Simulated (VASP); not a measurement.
# ZrAs (P-6m2) in VASP: a series of runs

Aim: see how the results for ZrAs move with the level of theory and the settings. Levels: PBE+U, PBE. Tasks: single point, relaxation of shape and atoms at fixed volume.

Everything below comes from runs of VASP 6.6.1. Logs are shortened: lines on timing, memory, paths and dates and some standing lists are left out, and cuts for length are marked.

## 1. The cell of the first run

It takes space group P-6m2 (No. 187, hexagonal). The conventional cell has a = 3.685 Å, b = 3.685 Å, c = 3.536 Å, α = 90.00°, β = 90.00°, γ = 120.00°. Within 3.7 Å of Zr (site symmetry -6m2) lie 6 As at 2.77 Å and 8 Zr at 3.54 to 3.68 Å. Within 3.7 Å of As (site symmetry -6m2) lie 6 Zr at 2.77 Å and 8 As at 3.54 to 3.68 Å.

## 2. Single point, PBE+U

Contents of INCAR:

```
SYSTEM = ZrAs
PREC = Accurate
ENCUT = 500
EDIFF = 1E-6
ISMEAR = 0
SIGMA = 0.05
LREAL = .FALSE.
LASPH = .TRUE.
NELM = 200
ALGO = Normal
ISIF = 2
LWAVE = .FALSE.
LCHARG = .FALSE.
LMAXMIX = 4
LDAU = .TRUE.
LDAUTYPE = 2
LDAUL = 2 -1
LDAUU = 2 0
LDAUJ = 0 0
LDAUPRINT = 1
GGA = PE
NBANDS = 16
GGA_COMPAT = .FALSE.
```

Contents of KPOINTS:

```
regular mesh
0
G
  10 10 10
  0 0 0
```

Contents of POSCAR:

```
ZrAs
1.0
    3.6848312681      0.0000000000      0.0000000000
   -1.8424156340      3.1911574869      0.0000000000
    0.0000000000      0.0000000000      3.5357155332
Zr As
1 1
Direct
    0.0000000000      0.0000000000      0.0000000000
    0.6666666667      0.3333333333      0.5000000000
```

Potentials or basis: VASP PAW PBE potentials, release 64 (Zr_sv, As).

Started as:

```sh
cat potpaw_PBE.64/Zr_sv/POTCAR potpaw_PBE.64/As/POTCAR > POTCAR
mpirun -np 1 vasp_std > vasp.out
```

OUTCAR:

```text
SYSTEM = ZrAs
   PREC = Accurate
   ENCUT = 500
   EDIFF = 1E-6
   ISMEAR = 0
   LREAL = .FALSE.
   LASPH = .TRUE.
   NELM = 200
   ISIF = 2
   GGA = PE

 ion  position               nearest neighbor table
   1  0.000  0.000  0.000-   2 2.77   2 2.77   2 2.77   2 2.77   2 2.77   2 2.77
   2  0.667  0.333  0.500-   1 2.77   1 2.77   1 2.77   1 2.77   1 2.77   1 2.77

  LATTYP: Found a hexagonal cell.
 ALAT       =     3.6848312681
 C/A-ratio  =     0.9595325473

  Lattice vectors:

 A1 = (   3.6848312681,   0.0000000000,   0.0000000000)
 A2 = (  -1.8424156340,   3.1911574869,   0.0000000000)
 A3 = (   0.0000000000,   0.0000000000,   3.5357155332)

Analysis of symmetry for initial positions (statically):
=====================================================================
 Subroutine PRICEL returns:
 Original cell was already a primitive cell.

 Routine SETGRP: Setting up the symmetry group for a
 hexagonal supercell.

 Subroutine GETGRP returns: Found 12 space group operations
 (whereof 12 operations were pure point group operations)
 out of a pool of 24 trial point group operations.

The static configuration has the point symmetry D_3h.

Analysis of symmetry for dynamics (positions and initial velocities):
=====================================================================
 Subroutine PRICEL returns:
 Original cell was already a primitive cell.

 Routine SETGRP: Setting up the symmetry group for a
 hexagonal supercell.

 Subroutine GETGRP returns: Found 12 space group operations
 (whereof 12 operations were pure point group operations)
 out of a pool of 24 trial point group operations.

The dynamic configuration has the point symmetry D_3h.

 Subroutine INISYM returns: Found 12 space group operations
 (whereof 12 operations are pure point group operations),
 and found     1 'primitive' translations

----------------------------------------------------------------------------------------

                                     Primitive cell

  volume of cell :      41.5760

  direct lattice vectors                    reciprocal lattice vectors
     3.684831268  0.000000000  0.000000000     0.271382847  0.156682960  0.000000000
    -1.842415634  3.191157487  0.000000000     0.000000000  0.313365919  0.000000000
     0.000000000  0.000000000  3.535715533     0.000000000  0.000000000  0.282828183

  length of vectors
     3.684831268  3.684831268  3.535715533     0.313365919  0.313365919  0.282828183

  position of ions in fractional coordinates (direct lattice)
     0.000000000  0.000000000  0.000000000
     0.666666667  0.333333333  0.500000000

  ion indices of the primitive-cell ions
   primitive index   ion index
                 1           1
                 2           2

----------------------------------------------------------------------------------------

 KPOINTS: regular mesh

Automatic generation of k-mesh.
 Grid dimensions read from file:
 generate k-points for:   10   10   10

 Generating k-lattice:

  Cartesian coordinates                     Fractional coordinates (reciprocal lattice)
     0.027138285  0.015668296  0.000000000     0.100000000  0.000000000  0.000000000
     0.000000000  0.031336592  0.000000000     0.000000000  0.100000000  0.000000000
     0.000000000  0.000000000  0.028282818     0.000000000  0.000000000  0.100000000

  Length of vectors
     0.031336592  0.031336592  0.028282818

  Shift w.r.t. Gamma in fractional coordinates (k-lattice)
     0.000000000  0.000000000  0.000000000
[... 37 lines left out ...]
   dimension x,y,z NGXF=    56 NGYF=   56 NGZF=   56
   ions per type =               1   1
   NGX,Y,Z   is equivalent  to a cutoff of  12.63, 12.63, 13.17 a.u.
   NGXF,Y,Z  is equivalent  to a cutoff of  25.27, 25.27, 26.33 a.u.
 SYSTEM =  ZrAs
   PREC   = accura    normal or accurate (medium, high low for compatibility)
   ISTART =      0    job   : 0-new  1-cont  2-samecut
   ICHARG =      2    charge: 1-file 2-atom 10-const
   ISPIN  =      1    spin polarized calculation?
   LNONCOLLINEAR =      F non collinear calculations
   LSORBIT =      F    spin-orbit coupling
   LASPH  =      T    aspherical Exc in radial PAW
   ENCUT  =  500.0 eV  36.75 Ry    6.06 a.u.   6.72  6.72  6.45*2*pi/ulx,y,z
   NELM   =    200;   NELMIN=  2; NELMDL= -5     # of ELM steps
   EDIFF  = 0.1E-05   stopping-criterion for ELM
   LREAL  =      F    real-space projection
   EDIFFG = 0.1E-04   stopping-criterion for IOM
   NSW    =      0    number of steps for IOM
   IBRION =     -1    ionic relax: 0-MD 1-quasi-New 2-CG
   NFREE  =      0    steps in history (QN), initial steepest desc. (CG)
   ISIF   =      2    stress and relaxation
   ISYM   =      2    0-nonsym 1-usesym 2-fastsym
   POTIM  = 0.5000    time-step for ionic-motion
   TEBEG  =    0.0;   TEEND  =   0.0 temperature during run
   PSTRESS=    0.0 pullay stress
   NELECT =      17.0000    total number of electrons
   NUPDOWN=      -1.0000    fix difference up-down
   EMIN   =  10.00;   EMAX   =-10.00  energy-range for DOS
   EFERMI =   0.00;   METHOD = LEGACY
   ISMEAR =     0;   SIGMA  =   0.05  broadening in eV -4-tet -1-fermi 0-gaus
   EFERMI_NEDOS =   21; number of points for ismear=-14 and -15
   IALGO  =     38    algorithm
   IMIX   =      4    mixing-type and parameters
     AMIX     =   0.40;   BMIX     =  1.00
     AMIX_MAG =   1.60;   BMIX_MAG =  1.00
  volume/ion in A,a.u.               =      20.79       140.28
  Fermi-wavevector in a.u.,A,eV,Ry     =   1.215095  2.296196 20.088388  1.476455
  Thomas-Fermi vector in A             =   2.350493
   LORBIT       =      0    0 simple, 1 ext, 2 COOP (PROOUT), +10 PAW based schemes
 LDA+U is selected, type is set to LDAUTYPE =  2
   angular momentum for each species LDAUL =     2   -1
   U (eV)           for each species LDAUU =   2.0  0.0
   J (eV)           for each species LDAUJ =   0.0  0.0
   GGA     = PE    functional components
   LHFCALC =     F    Hartree Fock is set to
   AEXX    =    0.0000 exact exchange contribution
   IVDW    =     0    specifies the selected vdW correction
   LEPSILON=     F    determine dielectric tensor
   LRPA    =     F    only Hartree local field effects (RPA)
 non-spin polarized calculation
 Gauss-broadening in eV      SIGMA  =   0.05
  energy-cutoff  :      500.00
  volume of cell :       41.58
 maximum number of plane-waves:      1078
 NGX is ok and might be reduce to    28
   NGX = 13   NGY = 13   NGZ = 13

atom =   1  type =  1  l = 2

 onsite density matrix

spin component  1

  0.1376 -0.0000 -0.0000 -0.0000  0.0000
 -0.0000  0.1690 -0.0000  0.0000 -0.0000
 -0.0000 -0.0000  0.1601  0.0000  0.0000
 -0.0000  0.0000  0.0000  0.1690  0.0000
  0.0000 -0.0000  0.0000  0.0000  0.1376

spin component  2

  0.1376 -0.0000 -0.0000 -0.0000  0.0000
 -0.0000  0.1690 -0.0000  0.0000 -0.0000
 -0.0000 -0.0000  0.1601  0.0000  0.0000
 -0.0000  0.0000  0.0000  0.1690  0.0000
  0.0000 -0.0000  0.0000  0.0000  0.1376

 occupancies and eigenvectors

  o =  0.1376  v =  0.8725  0.0000  0.0000  0.0000 -0.4885  0.0000  0.0000  0.0000  0.0000  0.0000      0.0000  0.0000  0.0000  0.0000  0.0000  0.0000  0.0000  0.0000  0.0000  0.0000
  o =  0.1376  v = -0.4885  0.0000  0.0000  0.0000 -0.8725  0.0000  0.0000  0.0000  0.0000  0.0000      0.0000  0.0000  0.0000  0.0000  0.0000  0.0000  0.0000  0.0000  0.0000  0.0000
  o =  0.1376  v =  0.0000  0.0000  0.0000  0.0000  0.0000  0.8725  0.0000  0.0000  0.0000 -0.4885      0.0000  0.0000  0.0000  0.0000  0.0000  0.0000  0.0000  0.0000  0.0000  0.0000
  o =  0.1376  v =  0.0000  0.0000  0.0000  0.0000  0.0000 -0.4885  0.0000  0.0000  0.0000 -0.8725      0.0000  0.0000  0.0000  0.0000  0.0000  0.0000  0.0000  0.0000  0.0000  0.0000
  o =  0.1601  v =  0.0000  0.0000 -1.0000  0.0000 -0.0000  0.0000  0.0000  0.0000  0.0000  0.0000      0.0000  0.0000  0.0000  0.0000  0.0000  0.0000  0.0000  0.0000  0.0000  0.0000
  o =  0.1601  v =  0.0000  0.0000  0.0000  0.0000  0.0000  0.0000  0.0000 -1.0000  0.0000 -0.0000      0.0000  0.0000  0.0000  0.0000  0.0000  0.0000  0.0000  0.0000  0.0000  0.0000
  o =  0.1690  v = -0.0000 -0.3179 -0.0000  0.9481 -0.0000  0.0000  0.0000  0.0000  0.0000  0.0000      0.0000  0.0000  0.0000  0.0000  0.0000  0.0000  0.0000  0.0000  0.0000  0.0000
  o =  0.1690  v =  0.0000  0.0000  0.0000  0.0000  0.0000 -0.0000 -0.3179 -0.0000  0.9481 -0.0000      0.0000  0.0000  0.0000  0.0000  0.0000  0.0000  0.0000  0.0000  0.0000  0.0000
  o =  0.1690  v =  0.0000  0.0000  0.0000  0.0000  0.0000  0.0000 -0.9481 -0.0000 -0.3179 -0.0000      0.0000  0.0000  0.0000  0.0000  0.0000  0.0000  0.0000  0.0000  0.0000  0.0000
  o =  0.1690  v =  0.0000 -0.9481 -0.0000 -0.3179 -0.0000  0.0000  0.0000  0.0000  0.0000  0.0000      0.0000  0.0000  0.0000  0.0000  0.0000  0.0000  0.0000  0.0000  0.0000  0.0000

 number of electron      17.0000000 magnetization

 Free energy of the ion-electron system (eV)
  ---------------------------------------------------
  ext. energy  EPLUGINS =         0.00000000
  ---------------------------------------------------
  free energy    TOTEN  =       -13.84990941 eV

  energy without entropy =      -13.84613192  energy(sigma->0) =      -13.84802067

 E-fermi :   7.8703     XC(G=0): -10.8874

 val. band max:        7.8695815190   @ k =   0.2000   0.1000   0.2000
 cond. band min:       7.8765868712   @ k =   0.2000   0.2000   0.3000
 fundamental gap:      0.0070053522
 Fermi energy:         7.8703172388

 k-point     1 :       0.0000    0.0000    0.0000
  band No.  band energies     occupation
      1     -41.6237      2.00000
      2     -19.5835      2.00000
      3     -19.5835      2.00000
      4     -19.4876      2.00000
      5      -4.2098      2.00000
      6       6.3031      2.00000
[... 433 lines left out ...]
      3     -19.6449      2.00000
      4     -19.4764      2.00000
      5      -2.5975      2.00000
      6       3.0093      2.00000
[... 8 lines left out ...]
     15      16.2938      0.00000
     16      18.8751      0.00000

 [... further k-points ...]

------------------------ aborting loop because EDIFF is reached ----------------------------------------

  FORCE on cell =-STRESS in cart. coord.  units (eV):
  Direction    XX          YY          ZZ          XY          YZ          ZX
  --------------------------------------------------------------------------------------
  -------------------------------------------------------------------------------------
  Total        0.6904704      0.6904704      0.9667741      0.0000000      0.0000000     -0.0000000
  in kB       26.6080155     26.6080155     37.2556745      0.0000000      0.0000000     -0.0000000
  external PRESSURE =      30.1572352 kB  Pullay stress =       0.0000000 kB

 VOLUME and BASIS-vectors are now :
 -----------------------------------------------------------------------------
  energy-cutoff  :      500.00
  volume of cell :       41.58
      direct lattice vectors                 reciprocal lattice vectors
     3.684831268  0.000000000  0.000000000     0.271382847  0.156682960  0.000000000
    -1.842415634  3.191157487  0.000000000     0.000000000  0.313365919  0.000000000
     0.000000000  0.000000000  3.535715533     0.000000000  0.000000000  0.282828183

 POSITION                                       TOTAL-FORCE (eV/Angst)
 -----------------------------------------------------------------------------------
      0.00000      0.00000      0.00000         0.000000      0.000000      0.000000
      1.84242      1.06372      1.76786        -0.000000     -0.000000      0.000000
 -----------------------------------------------------------------------------------
    total drift:                                0.000000     -0.000000      0.000000

  FREE ENERGIE OF THE ION-ELECTRON SYSTEM (eV)
  ---------------------------------------------------
  free  energy   TOTEN  =       -13.8499094124 eV

  energy  without entropy=      -13.8461319215  energy(sigma->0) =      -13.84802067
```

Wall time 1.8 min (1 thread of AMD EPYC 7R13, shared host); peak memory 0.16 GiB.

What came out:

- Free energy: -13.8499 eV
- Pressure: 3.0 GPa
- Band gap on the k mesh: zero (an odd number of electrons rules out a gap without spin polarisation)

Stress tensor (GPa, compression positive):
```
2.66 0.00 0.00
0.00 2.66 0.00
0.00 0.00 3.73
```

Eigenvalues of the final occupation matrices:
| site | spin | trace | eigenvalues |
| --- | --- | --- | --- |
| site 1 d | 1 | 0.77 | 0.14 0.14 0.16 0.17 0.17 |
| site 1 d | 2 | 0.77 | 0.14 0.14 0.16 0.17 0.17 |

Caveat: the cell stands under pressure; an odd number of electrons without spin polarisation forces a metal; a magnetic or distorted state may lie lower; U without spin polarisation on a metal has little footing; the U is typed as a test and isn't derived for this compound.

## 3. Relaxation of shape and atoms at fixed volume, PBE (19.64 Å³/atom)

This run uses another cell than the first one, of 19.64 Å³/atom.

Contents of INCAR:

```
  ALGO = Normal
  EDIFF = 1E-7
  EDIFFG = -0.01
  ENCUT = 500
  GGA = PE
  GGA_COMPAT = False
  IBRION = 2
  ISIF = 4
  ISMEAR = 0
  LASPH = True
  LCHARG = False
  LREAL = False
  LWAVE = False
  NELM = 120
  NELMIN = 4
  NSW = 60
  PREC = Accurate
  SIGMA = 0.05
```

Contents of KPOINTS:

```
k-points
0
Gamma
  10 10 10
```

Contents of POSCAR:

```
ZrAs
1.0
    3.6023860001      0.0000000000      0.0000000000
   -1.8011930000      3.1197577903      0.0000000000
    0.0000000000      0.0000000000      3.4959389868
Zr As
1 1
Direct
    0.0000000000      0.0000000000      0.0000000000
    0.6666666667      0.3333333333      0.5000000000
```

Potentials or basis: VASP PAW PBE potentials, release 64 (Zr_sv, As).

Started as:

```sh
cat potpaw_PBE.64/Zr_sv/POTCAR potpaw_PBE.64/As/POTCAR > POTCAR
mpirun -np 1 vasp_std > vasp.out
```

Run time: 2.1 min. Hardware: 1 thread of AMD EPYC 7R13, shared host; peak memory 0.16 GiB.

Results (log left out):

```yaml
Free_energy: -15.1426 eV
Energy_gained_by_relaxing: 0.2 meV/atom
Ionic_steps: 2
Pressure_after_relaxing: 7.2 GPa
Band_gap_on_the_k_mesh: zero (an odd number of electrons rules out a gap without spin polarisation)
```

Stress tensor (GPa, compression positive):
```
7.14 0.00 0.00
0.00 7.14 0.00
0.00 0.00 7.25
```

Step by step:
```tsv
step	energy change (eV)	largest force (eV/Å)	pressure (GPa)	volume (Å³)
1	0.0000	0.0000	7.32	39.29
2	-0.0004	0.0000	7.18	39.29
```

Final structure:
```yaml
crystal:
  lattice:
    - [3.59665, 0.00000, 0.00000]
    - [-1.79833, 3.11479, 0.00000]
    - [0.00000, 0.00000, 3.50709]
  atoms:
    - { symbol: Zr, position: [0.00000, 0.00000, 0.00000] }
    - { symbol: As, position: [0.66667, 0.33333, 0.50000] }
```

Levels at points of the mesh, in eV from the Fermi level:
| k point | band 4 | band 5 | band 6 | band 7 | band 8 | band 9 | band 10 | band 11 | band 12 |
| --- | --- | --- | --- | --- | --- | --- | --- | --- | --- |
| (0.00, 0.00, 0.00) | -26.64 | -12.17 | -1.56 | -1.52 | -1.52 | 0.14 | 2.72 | 2.72 | 4.16 |
| (0.50, 0.00, 0.00) | -26.59 | -10.40 | -5.12 | -1.82 | -1.24 | -0.35 | 2.18 | 3.57 | 3.95 |
| (0.00, 0.00, 0.50) | -26.68 | -10.40 | -5.83 | -0.70 | -0.70 | 0.64 | 0.64 | 3.50 | 3.79 |
| (0.50, 0.00, 0.50) | -26.74 | -10.16 | -4.18 | -3.53 | -2.39 | 0.26 | 3.50 | 4.18 | 4.26 |

Caveat: an odd number of electrons without spin polarisation forces a metal; a magnetic or distorted state may lie lower.
